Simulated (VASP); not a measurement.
```xyz
1
Lattice="0.0000 1.7778 1.7798 1.7966 0.0000 1.7798 1.7966 1.7778 0.0000" Properties=species:S:1:pos:R:3 pbc="T T T"
Cu     0.0000     0.0000     0.0000
```

The base run (VASP): PBE GGA, plane waves, VASP's PBE PAW potentials (set 64). Run with 400 eV cut-off, 16×16×16 Γ-centred mesh, first-order Methfessel-Paxton smearing of 0.10 eV, potentials Cu.

The base run took about 40 core-seconds. The timings are rough (shared machines, no repeats); factors under 2 mean little.

Pressures at a finite cut-off, here 400 eV, hold a Pulay part. With the potential Cu, the rows at 520 and 800 eV show how the pressure shifts as the cut-off rises.

| setting | cost over the base run | electronic steps | bands | pressure (GPa) |
|---|---|---|---|---|
| base run | reference | 12 | 9 | 7.93 |
| ENCUT = 520 | within a factor of 2 | 12 | 9 | 8.68 |
| ENCUT = 520, POTCAR Cu_pv (PBE.64 set) | about 2 times | 11 | 12 | 5.96 |
| ENCUT = 800 | about 3 times | 12 | 9 | 8.76 |

Left out are runs that failed, have no time on record or changed the cell.

The compound is Cu in the fcc structure. The cell was not relaxed at this level, it is distorted from the ideal structure.
